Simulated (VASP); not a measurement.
Cost and result of VASP (PAW) for the lattice constant a of Mg2Si (antifluorite). Static lattice. The cost counts the five points of the equation of state, each on the mesh and cut-off of its row, so the ratios hold those differences too. With PBE it took about 70 core-seconds. The timings are rough (shared machines, no repeats); factors under 2 mean little.

```csv
level,k-mesh,cut-off (eV),lattice constant a (Å),cost over PBE
LDA,7×7×7,520,6.250,within a factor of 2
PBEsol,7×7×7,520,6.324,within a factor of 2
PBE,7×7×7,520,6.359,reference
r2SCAN,6×6×6,520,6.327,about 8 times
SCAN,6×6×6,520,(withheld),(withheld)
```

### Question
Complete the blanks.

### Answer

- SCAN, lattice constant a (Å): 6.314
- SCAN, cost over PBE: about 9 times

Left out are levels that failed, ran on another kind of processor or have no fit band path; at most nine are shown.

The compound is Mg2Si in the antifluorite structure.
